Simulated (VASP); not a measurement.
# MgGeAs2 (P3m1) in VASP: settings compared

MgGeAs2 is run at these levels: PBEsol, r2SCAN+rVV10; tasks: single point, relaxation of cell and atoms.

All numbers are computed with VASP 6.6.1; they aren't measurements. Logs are shortened: lines on timing, memory, paths and dates and some standing lists are left out, and cuts for length are marked.

## 1. The cell of the first run

Symmetry: P3m1, No. 156, trigonal system. The conventional cell has a = 4.135 Å, b = 4.135 Å, c = 13.656 Å, α = 90.00°, β = 90.00°, γ = 120.00°. Mg (site symmetry 3m) has 4 As at 2.56 to 2.58 Å within 3.4 Å. Within 3.4 Å of Mg (site symmetry 3m) lie 4 As at 2.58 to 2.74 Å. Within 3.2 Å of Ge (site symmetry 3m) lie 4 As at 2.44 to 2.52 Å. Within 3.1 Å of Ge (site symmetry 3m) lie 4 As at 2.35 to 2.52 Å. Within 3.4 Å of As (site symmetry 3m) lie 4 Mg at 2.56 to 2.58 Å. Within 3.2 Å of As (site symmetry 3m) lie 4 Ge at 2.44 to 2.52 Å. As (site symmetry 3m) has 3 Ge at 2.52 Å and 1 Mg at 2.74 Å within 3.3 Å. As (site symmetry 3m) has 1 Ge at 2.35 Å and 3 Mg at 2.58 Å within 3.1 Å.

## 2. Single point, PBEsol

INCAR

```
  PREC = Accurate
  ENCUT = 600
  EDIFF = 1E-6
  ISMEAR = -1
  SIGMA = 0.03
  LREAL = F
  LASPH = T
  NELM = 120
  ALGO = Normal
  ISIF = 2
  LWAVE = F
  LCHARG = F
  GGA = PS
  NBANDS = 36
  GGA_COMPAT = F
```

KPOINTS

```
Automatic mesh
0
Gamma
  6 6 2
```

POSCAR

```
MgGeAs2
1.0
    4.1349552370      0.0000000000      0.0000000000
   -2.0674776185      3.5809762787      0.0000000000
    0.0000000000      0.0000000000     13.6564164394
Mg Ge As
2 2 4
Direct
    0.3333333333      0.6666666667     -0.0071688097
    0.6666666667      0.3333333333      0.2513973846
    0.3333333333      0.6666666667      0.5116439394
    0.6666666667      0.3333333333      0.7494396246
    0.3333333333      0.6666666667      0.1805124025
    0.3333333333      0.6666666667      0.6900437069
    0.6666666667      0.3333333333      0.4522917851
    0.6666666667      0.3333333333      0.9218399665
```

Potentials or basis: VASP PAW PBE potentials, release 64 (Mg, Ge_d, As).

Started as:

```sh
$ cat potpaw_PBE.64/Mg/POTCAR potpaw_PBE.64/Ge_d/POTCAR potpaw_PBE.64/As/POTCAR > POTCAR
$ mpirun -np 1 vasp_std > vasp.out
```

OUTCAR:

```text
PREC = Accurate
   ENCUT = 600
   EDIFF = 1E-6
   ISMEAR = -1
   LREAL = F
   LASPH = T
   NELM = 120
   ISIF = 2
   GGA = PS

 ion  position               nearest neighbor table
   1  0.333  0.667  0.993-   5 2.56   8 2.58   8 2.58   8 2.58
   2  0.667  0.333  0.251-   5 2.58   5 2.58   5 2.58   7 2.74
   3  0.333  0.667  0.512-   6 2.44   7 2.52   7 2.52   7 2.52
   4  0.667  0.333  0.749-   8 2.35   6 2.52   6 2.52   6 2.52
   5  0.333  0.667  0.181-   1 2.56   2 2.58   2 2.58   2 2.58
   6  0.333  0.667  0.690-   3 2.44   4 2.52   4 2.52   4 2.52
   7  0.667  0.333  0.452-   3 2.52   3 2.52   3 2.52   2 2.74
   8  0.667  0.333  0.922-   4 2.35   1 2.58   1 2.58   1 2.58

  LATTYP: Found a hexagonal cell.
 ALAT       =     4.1349552370
 C/A-ratio  =     3.3026757623

  Lattice vectors:

 A1 = (   4.1349552370,   0.0000000000,   0.0000000000)
 A2 = (  -2.0674776185,   3.5809762787,   0.0000000000)
 A3 = (   0.0000000000,   0.0000000000,  13.6564164394)

Analysis of symmetry for initial positions (statically):
=====================================================================
 Subroutine PRICEL returns:
 Original cell was already a primitive cell.

 Routine SETGRP: Setting up the symmetry group for a
 hexagonal supercell.

 Subroutine GETGRP returns: Found  6 space group operations
 (whereof  6 operations were pure point group operations)
 out of a pool of 24 trial point group operations.

The static configuration has the point symmetry C_3v.

Analysis of symmetry for dynamics (positions and initial velocities):
=====================================================================
 Subroutine PRICEL returns:
 Original cell was already a primitive cell.

 Routine SETGRP: Setting up the symmetry group for a
 hexagonal supercell.

 Subroutine GETGRP returns: Found  6 space group operations
 (whereof  6 operations were pure point group operations)
 out of a pool of 24 trial point group operations.

The dynamic configuration has the point symmetry C_3v.

 Subroutine INISYM returns: Found  6 space group operations
 (whereof  6 operations are pure point group operations),
 and found     1 'primitive' translations
[... 86 lines left out ...]
 SYSTEM =  unknown system
   PREC   = accura    normal or accurate (medium, high low for compatibility)
   ISTART =      0    job   : 0-new  1-cont  2-samecut
   ICHARG =      2    charge: 1-file 2-atom 10-const
   ISPIN  =      1    spin polarized calculation?
   LNONCOLLINEAR =      F non collinear calculations
   LSORBIT =      F    spin-orbit coupling
   LASPH  =      T    aspherical Exc in radial PAW
   ENCUT  =  600.0 eV  44.10 Ry    6.64 a.u.   8.26  8.26 27.28*2*pi/ulx,y,z
   NELM   =    120;   NELMIN=  2; NELMDL= -5     # of ELM steps
   EDIFF  = 0.1E-05   stopping-criterion for ELM
   LREAL  =      F    real-space projection
[... 7 lines left out ...]
   TEBEG  =    0.0;   TEEND  =   0.0 temperature during run
   PSTRESS=    0.0 pullay stress
   NELECT =      52.0000    total number of electrons
   NUPDOWN=      -1.0000    fix difference up-down
   EMIN   =  10.00;   EMAX   =-10.00  energy-range for DOS
   EFERMI =   0.00;   METHOD = LEGACY
   ISMEAR =    -1;   SIGMA  =   0.03  broadening in eV -4-tet -1-fermi 0-gaus
   EFERMI_NEDOS =   21; number of points for ismear=-14 and -15
   IALGO  =     38    algorithm
   IMIX   =      4    mixing-type and parameters
     AMIX     =   0.40;   BMIX     =  1.00
     AMIX_MAG =   1.60;   BMIX_MAG =  1.00
  volume/ion in A,a.u.               =      25.28       170.58
  Fermi-wavevector in a.u.,A,eV,Ry     =   1.041053  1.967305 14.745883  1.083792
  Thomas-Fermi vector in A             =   2.175657
   LORBIT       =      0    0 simple, 1 ext, 2 COOP (PROOUT), +10 PAW based schemes
   GGA     = PS    functional components
   LHFCALC =     F    Hartree Fock is set to
   AEXX    =    0.0000 exact exchange contribution
   IVDW    =     0    specifies the selected vdW correction
   LEPSILON=     F    determine dielectric tensor
   LRPA    =     F    only Hartree local field effects (RPA)
 non-spin polarized calculation
  energy-cutoff  :      600.00
  volume of cell :      202.21
 maximum number of plane-waves:      6774
 NGX is ok and might be reduce to    36
   NGX = 17   NGY = 17   NGZ = 55

 number of electron      51.9999993 magnetization

 Free energy of the ion-electron system (eV)
  ---------------------------------------------------
  ext. energy  EPLUGINS =         0.00000000
  ---------------------------------------------------
  free energy    TOTEN  =       -34.01604154 eV

  energy without entropy =      -33.99945713  energy(sigma->0) =      -34.00774934

 E-fermi :   2.7407     XC(G=0):  -8.9881

 val. band max:        2.7158092965   @ k =   0.1667   0.0000   0.5000
 cond. band min:       2.7662964935   @ k =   0.3333   0.0000   0.5000
 fundamental gap:      0.0504871970
 Fermi energy:         2.7407439699

 k-point     1 :       0.0000    0.0000    0.0000
  band No.  band energies     occupation
      1     -22.2639      2.00000
      2     -22.2621      2.00000
      3     -22.2621      2.00000
      4     -22.2606      2.00000
      5     -22.2606      2.00000
      6     -22.2402      2.00000
[... 535 lines left out ...]
     35       7.9678      0.00000
     36       8.0992      0.00000

------------------------ aborting loop because EDIFF is reached ----------------------------------------

  FORCE on cell =-STRESS in cart. coord.  units (eV):
  Direction    XX          YY          ZZ          XY          YZ          ZX
  --------------------------------------------------------------------------------------
  -------------------------------------------------------------------------------------
  Total        0.1755122      0.1755122      0.1906826     -0.0000000     -0.0000000      0.0000000
  in kB        1.3906214      1.3906214      1.5108198     -0.0000000     -0.0000000      0.0000000
  external PRESSURE =       1.4306875 kB  Pullay stress =       0.0000000 kB

 VOLUME and BASIS-vectors are now :
 -----------------------------------------------------------------------------
  energy-cutoff  :      600.00
  volume of cell :      202.21
      direct lattice vectors                 reciprocal lattice vectors
     4.134955237  0.000000000  0.000000000     0.241840587  0.139626728  0.000000000
    -2.067477618  3.580976279  0.000000000     0.000000000  0.279253456  0.000000000
     0.000000000  0.000000000 13.656416439     0.000000000  0.000000000  0.073225652

 POSITION                                       TOTAL-FORCE (eV/Angst)
 -----------------------------------------------------------------------------------
     -0.00000      2.38732     13.55852        -0.000000      0.000000     -0.000103
      2.06748      1.19366      3.43319        -0.000000      0.000000      0.011971
     -0.00000      2.38732      6.98722        -0.000000      0.000000     -0.016593
      2.06748      1.19366     10.23466        -0.000000      0.000000     -0.011831
     -0.00000      2.38732      2.46515        -0.000000      0.000000     -0.001980
     -0.00000      2.38732      9.42352         0.000000     -0.000000      0.015373
      2.06748      1.19366      6.17668         0.000000     -0.000000     -0.011252
      2.06748      1.19366     12.58903         0.000000     -0.000000      0.014415
 -----------------------------------------------------------------------------------
    total drift:                               -0.000000     -0.000000      0.001369

  FREE ENERGIE OF THE ION-ELECTRON SYSTEM (eV)
  ---------------------------------------------------
  free  energy   TOTEN  =       -34.0160415420 eV

  energy  without entropy=      -33.9994571310  energy(sigma->0) =      -34.00774934
```

OSZICAR:

```text
N       E                     dE             d eps       ncg     rms          rms(c)
DAV:   1     0.454905545213E+03    0.45491E+03   -0.24403E+04  1260   0.233E+03
DAV:   2     0.439201788829E+02   -0.41099E+03   -0.39221E+03  1032   0.682E+02
DAV:   3    -0.312582929585E+02   -0.75178E+02   -0.73538E+02  1216   0.163E+02
DAV:   4    -0.356581149769E+02   -0.43998E+01   -0.43721E+01  1224   0.458E+01
DAV:   5    -0.357599379836E+02   -0.10182E+00   -0.10169E+00  1228   0.756E+00    0.637E+00
DAV:   6    -0.346272299535E+02    0.11327E+01   -0.15508E+01  1364   0.119E+01    0.439E+00
DAV:   7    -0.341282144375E+02    0.49902E+00   -0.68196E+00  1252   0.527E+00    0.285E+00
DAV:   8    -0.340656696362E+02    0.62545E-01   -0.13778E+00  1336   0.274E+00    0.178E+00
DAV:   9    -0.340218985865E+02    0.43771E-01   -0.42693E-01  1284   0.206E+00    0.523E-01
DAV:  10    -0.340160119189E+02    0.58867E-02   -0.81295E-02  1272   0.973E-01    0.276E-01
DAV:  11    -0.340157581300E+02    0.25379E-03   -0.68368E-03  1220   0.941E-01    0.143E-01
DAV:  12    -0.340159573731E+02   -0.19924E-03   -0.12228E-03  1360   0.257E-01    0.681E-02
DAV:  13    -0.340160300849E+02   -0.72712E-04   -0.18144E-04  1216   0.176E-01    0.192E-02
DAV:  14    -0.340160390956E+02   -0.90107E-05   -0.26980E-05  1352   0.508E-02    0.660E-03
DAV:  15    -0.340160411542E+02   -0.20586E-05   -0.72218E-06  1152   0.282E-02    0.291E-03
DAV:  16    -0.340160415420E+02   -0.38785E-06   -0.28738E-06   872   0.193E-02
   1 F= -.34016042E+02 E0= -.34007749E+02  d E =-.165844E-01
```

Wall time 6.1 min (1 thread of Intel Xeon 8259CL, shared host); peak memory 0.45 GiB.

What came out:

```
Free energy            : -34.0160 eV
Pressure               : 0.1 GPa
Largest force          : 0.017 eV/Å
Band gap on the k mesh : zero (bands 26 and 27 overlap by 0.29 eV)
```

Forces on the atoms (eV/Å):
```
Mg   0.000  0.000  0.000
Mg   0.000  0.000  0.012
Ge   0.000  0.000 -0.017
Ge   0.000  0.000 -0.012
As   0.000  0.000 -0.002
As   0.000  0.000  0.015
As   0.000  0.000 -0.011
As   0.000  0.000  0.014
```

Levels at points of the mesh, in eV from the Fermi level:
```
           k point  band 24  band 25  band 26  band 27  band 28  band 29
(0.00, 0.00, 0.00)    -0.49     0.14     0.14     0.63     0.63     1.95
(0.50, 0.00, 0.00)    -1.06    -0.61    -0.27    -0.10     0.20     2.14
(0.00, 0.00, 0.50)    -0.34     0.15     0.15     0.61     0.61     1.95
(0.50, 0.00, 0.50)    -0.99    -0.58    -0.22    -0.14     0.07     2.02
```

Caveat: the PAW data sets were made with another functional, which shifts forces and pressure a little.

## 3. Single point, r2SCAN+rVV10

This run uses another cell than the first one, of 25.16 Å³/atom.

POSCAR

```
MgGeAs2
1.0
    4.1294206606      0.0000000000      0.0000000000
   -2.0647103303      3.5761831950      0.0000000000
    0.0000000000      0.0000000000     13.6294077329
Mg Ge As
2 2 4
Direct
    0.3333333333      0.6666666667     -0.0068080920
    0.6666666667      0.3333333333      0.2478500393
    0.3333333333      0.6666666667      0.5108816721
    0.6666666667      0.3333333333      0.7535679644
    0.3333333333      0.6666666667      0.1809714228
    0.3333333333      0.6666666667      0.6895691737
    0.6666666667      0.3333333333      0.4500205440
    0.6666666667      0.3333333333      0.9239472758
```

INCAR.step1

```
SYSTEM = MgGeAs2
PREC = Accurate
ENCUT = 660
ISMEAR = -1
SIGMA = 0.03
LREAL = .FALSE.
LASPH = .TRUE.
NELM = 120
NBANDS = 36
GGA = PE
ALGO = Normal
EDIFF = 1E-5
LWAVE = .TRUE.
LCHARG = .FALSE.
GGA_COMPAT = .FALSE.
```

INCAR.step2

```
SYSTEM = MgGeAs2
PREC = Accurate
ENCUT = 660
EDIFF = 1E-6
ISMEAR = -1
SIGMA = 0.03
LREAL = .FALSE.
LASPH = .TRUE.
NELM = 120
ALGO = Normal
ISIF = 2
LWAVE = .FALSE.
LCHARG = .FALSE.
METAGGA = R2SCAN
LMIXTAU = .TRUE.
LUSE_VDW = .TRUE.
IVDW_NL = 2
BPARAM = 11.95
CPARAM = 0.0093
NBANDS = 36
ISTART = 1
GGA_COMPAT = .FALSE.
```

KPOINTS

```
Automatic mesh
0
G
  6 6 2
  0 0 0
```

Potentials or basis: VASP PAW PBE potentials, release 64 (Mg, Ge_d, As).

Started as:

```sh
$ cat potpaw_PBE.64/Mg/POTCAR potpaw_PBE.64/Ge_d/POTCAR potpaw_PBE.64/As/POTCAR > POTCAR
$ cp INCAR.step1 INCAR
$ mpirun -np 1 vasp_std > vasp.out
$ cp INCAR.step2 INCAR
$ mpirun -np 1 vasp_std > vasp.out
```

Run time: 33 min. Hardware: 1 thread of Intel Xeon 8259CL, shared host; peak memory 1.1 GiB.

It converged, with:

- Free energy: -94.2547 eV
- Pressure: 0.0 GPa
- Largest force: 0.045 eV/Å
- Band gap on the k mesh: zero (bands 26 and 27 overlap by 0.23 eV)

Forces on the atoms (eV/Å):
```
Mg   0.000  0.000  0.001
Mg   0.000  0.000  0.011
Ge   0.000  0.000 -0.002
Ge   0.000  0.000 -0.033
As   0.000  0.000 -0.012
As   0.000  0.000  0.012
As   0.000  0.000 -0.021
As   0.000  0.000  0.045
```

Levels at points of the mesh, in eV from the Fermi level:
| k point | band 23 | band 24 | band 25 | band 26 | band 27 | band 28 | band 29 | band 30 |
| --- | --- | --- | --- | --- | --- | --- | --- | --- |
| (0.00, 0.00, 0.00) | -1.09 | -0.61 | 0.05 | 0.05 | 0.62 | 0.62 | 1.97 | 1.97 |
| (0.50, 0.00, 0.00) | -2.21 | -1.07 | -0.68 | -0.22 | -0.14 | 0.23 | 2.32 | 2.68 |
| (0.00, 0.00, 0.50) | -1.32 | -0.32 | 0.06 | 0.06 | 0.61 | 0.61 | 1.98 | 1.98 |
| (0.50, 0.00, 0.50) | -2.28 | -1.03 | -0.66 | -0.17 | -0.17 | 0.12 | 2.23 | 2.83 |

Caveat: the PAW data sets were made with another functional, which shifts forces and pressure a little.

## 4. Relaxation of cell and atoms, PBEsol

This run uses another cell than the first one, of 22.59 Å³/atom.

INCAR

```
SYSTEM = MgGeAs2
PREC = Accurate
ENCUT = 600
EDIFF = 1E-7
ISMEAR = -1
SIGMA = 0.03
LREAL = .FALSE.
LASPH = .TRUE.
NELM = 120
ALGO = Normal
ISIF = 3
LWAVE = .FALSE.
LCHARG = .FALSE.
GGA = PS
IBRION = 2
NSW = 100
EDIFFG = -0.01
GGA_COMPAT = .FALSE.
NELMIN = 4
```

KPOINTS is that of step 3.

POSCAR

```
MgGeAs2
1.0
    3.9978938589      0.0000000000      0.0000000000
   -1.9989469294      3.4622776434      0.0000000000
    0.0000000000      0.0000000000     13.0571213430
Mg Ge As
2 2 4
Direct
    0.3333333333      0.6666666667      0.0000000000
    0.6666666667      0.3333333333      0.2500000000
    0.3333333333      0.6666666667      0.5000000000
    0.6666666667      0.3333333333      0.7500000000
    0.3333333333      0.6666666667      0.1875000000
    0.3333333333      0.6666666667      0.6875000000
    0.6666666667      0.3333333333      0.4375000000
    0.6666666667      0.3333333333      0.9375000000
```

Started as:

```sh
$ cat potpaw_PBE.64/Mg/POTCAR potpaw_PBE.64/Ge_d/POTCAR potpaw_PBE.64/As/POTCAR > POTCAR
$ mpirun -np 1 vasp_std > vasp.out
```

Run time: 69 min. Hardware: 1 thread of Intel Xeon 8259CL, shared host; peak memory 0.4 GiB.

The run converged. Its results:

| Item | Value |
| --- | --- |
| Free energy | -34.0157 eV |
| Relaxed volume | 25.34 Å³/atom |
| Relaxed cell | a = 4.140 Å, b = 4.140 Å, c = 13.661 Å, α = 90.00°, β = 90.00°, γ = 120.00° |
| Space group after relaxing (to 0.1 Å) | P3m1 (No. 156) |
| Energy gained by relaxing | 81.6 meV/atom |
| Ionic steps | 27 |
| Pressure after relaxing | 0.0 GPa |
| Largest force after relaxing | 0.006 eV/Å |
| Band gap on the k mesh | zero (bands 26 and 27 overlap by 0.29 eV) |

Forces on the atoms (eV/Å):
```
Mg   0.000  0.000  0.004
Mg   0.000  0.000 -0.003
Ge   0.000  0.000  0.002
Ge   0.000  0.000 -0.002
As   0.000  0.000  0.002
As   0.000  0.000  0.003
As   0.000  0.000  0.000
As   0.000  0.000 -0.006
```

Step by step:
| step | energy change (eV) | largest force (eV/Å) | pressure (GPa) | volume (Å³) |
| --- | --- | --- | --- | --- |
| 1 | 0.0000 | 1.4303 | 6.96 | 180.73 |
| 2 | -0.5443 | 0.5104 | -1.37 | 207.64 |
| 3 | -0.5577 | 0.5476 | -0.44 | 203.48 |
| 4 | -0.5922 | 0.2660 | -0.12 | 202.39 |
| 5 | -0.6012 | 0.2943 | 0.20 | 201.46 |
| 6 | -0.6121 | 0.2540 | 0.03 | 202.17 |
| 7 | -0.6232 | 0.2237 | -0.32 | 203.80 |
| 8 | -0.6307 | 0.1750 | -0.22 | 203.42 |
| 9 | -0.6361 | 0.1813 | 0.04 | 202.68 |
| 10 | -0.6403 | 0.1515 | 0.10 | 202.48 |
| 11 | -0.6431 | 0.1369 | 0.20 | 202.14 |
| 12 | -0.6460 | 0.1128 | -0.02 | 203.05 |
| 13 | -0.6469 | 0.1034 | -0.29 | 204.09 |
| 14 | -0.6489 | 0.0679 | -0.25 | 203.93 |
| 15 | -0.6506 | 0.0726 | -0.16 | 203.63 |
| 16 | -0.6514 | 0.0399 | -0.03 | 203.00 |
| 17 | -0.6515 | 0.0468 | 0.07 | 202.57 |
| 18 | -0.6515 | 0.0443 | 0.06 | 202.72 |
| 19 | -0.6515 | 0.0430 | 0.04 | 202.79 |
| 20 | -0.6517 | 0.0332 | 0.02 | 202.82 |
| 21 | -0.6520 | 0.0474 | -0.01 | 202.89 |
| 22 | -0.6522 | 0.0363 | -0.01 | 202.88 |
| 23 | -0.6525 | 0.0191 | -0.01 | 202.85 |
| 24 | -0.6525 | 0.0211 | -0.01 | 202.85 |
| 25 | -0.6525 | 0.0235 | 0.01 | 202.72 |
| 26 | -0.6525 | 0.0103 | 0.00 | 202.79 |
| 27 | -0.6525 | 0.0059 | 0.03 | 202.74 |

Final structure:
```xyz
8
Lattice="4.1396 0.0000 0.0000 -2.0698 3.5850 0.0000 0.0000 0.0000 13.6615" Properties=species:S:1:pos:R:3 pbc="T T T"
Mg    0.0000    2.3900   13.5616
Mg    2.0698    1.1950    3.4361
Ge    0.0000    2.3900    6.9871
Ge    2.0698    1.1950   10.2397
As    0.0000    2.3900    2.4656
As    0.0000    2.3900    9.4272
As    2.0698    1.1950    6.1780
As    2.0698    1.1950   12.5968
```

Levels at points of the mesh, in eV from the Fermi level:
```tsv
k point	band 22	band 23	band 24	band 25	band 26	band 27	band 28	band 29	band 30	band 31
(0.00, 0.00, 0.00)	-1.41	-1.18	-0.48	0.14	0.14	0.62	0.62	1.95	1.95	2.48
(0.50, 0.00, 0.00)	-2.70	-2.00	-1.05	-0.61	-0.26	-0.10	0.20	2.14	2.43	3.43
(0.00, 0.00, 0.50)	-1.76	-1.31	-0.34	0.15	0.15	0.61	0.61	1.95	1.95	2.94
(0.50, 0.00, 0.50)	-2.72	-2.10	-0.99	-0.58	-0.22	-0.14	0.06	2.03	2.67	3.62
```

Caveat: the PAW data sets were made with another functional, which shifts forces and pressure a little.

## 5. Overview

| task | level | cell | cutoff (eV) | gap on the mesh (eV) | pressure (GPa) | largest force (eV/Å) |
| --- | --- | --- | --- | --- | --- | --- |
| single point | PBEsol | a = 4.135, b = 4.135, c = 13.656 Å, angles 90.0, 90.0, 120.0°, 8 atoms, atomic positions A | 600 | none | 0.1 | 0.02 |
| single point | r2SCAN+rVV10 | a = 4.129, b = 4.129, c = 13.629 Å, angles 90.0, 90.0, 120.0°, 8 atoms, atomic positions B | 660 | none | 0.0 | 0.05 |
| relaxation of cell and atoms | PBEsol | relaxed from a = 3.998, b = 3.998, c = 13.057 Å, angles 90.0, 90.0, 120.0°, 8 atoms, atomic positions C | 600 | none | 0.0 | 0.01 |

Alike in all rows: potentials or basis VASP PAW PBE potentials, release 64 (Mg, Ge_d, As); no spin polarisation; k mesh 6 × 6 × 2; smearing fermi-dirac 0.03 eV.

Caveats: the PAW data sets were made with another functional, which shifts forces and pressure a little.

Absolute energies hang on the potentials; compare differences alone.
